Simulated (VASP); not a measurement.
Method: PBE GGA, VASP's PBE PAW potentials (set 64) (plane waves; VASP).

Input for VASP

### POSCAR
```
HgSe
1
    0.0000000000     3.0400000000     3.0400000000
    3.0400000000     0.0000000000     3.0400000000
    3.0400000000     3.0400000000     0.0000000000
Hg Se
1 1
Direct
  0.0000000000   0.0000000000   0.0000000000
  0.2500000000   0.2500000000   0.2500000000
```

**INCAR**
```
! general
SYSTEM  = HgSe
PREC    = Accurate
ENCUT   = 400
LREAL   = F
LASPH   = T

! electronic loop
EDIFF   = 1E-3
NELM    = 100
ALGO    = Normal
LMAXMIX = 6

! smearing
ISMEAR  = 0
SIGMA   = 0.05

! functional
GGA     = PE

! ions
ISIF    = 2

! output
LWAVE   = F
LCHARG  = F
```

KPOINTS:
```
Automatic mesh
0
Gamma
7 7 7
0 0 0
```

POTCAR, in this order: Hg Se (PBE.64 set). Program: vasp_std.

### Question
What will the output report for the number of irreducible k-points (NKPTS), number of bands (NBANDS), largest plane-wave count, number of space-group operations, FFT grid (NGX, NGY, NGZ)?

### Answer

The number of irreducible k-points (NKPTS) comes out as 20 and the number of bands (NBANDS) is 13. The largest plane-wave count is 1032. The number of space-group operations is 24. The FFT grid (NGX, NGY, NGZ) comes out as 28 × 28 × 28.

The compound is HgSe in the zinc blende structure. The cell was not relaxed at this level. The run is one of a series of settings (EDIFF = 1E-3 against the base run), some of them coarse on purpose.
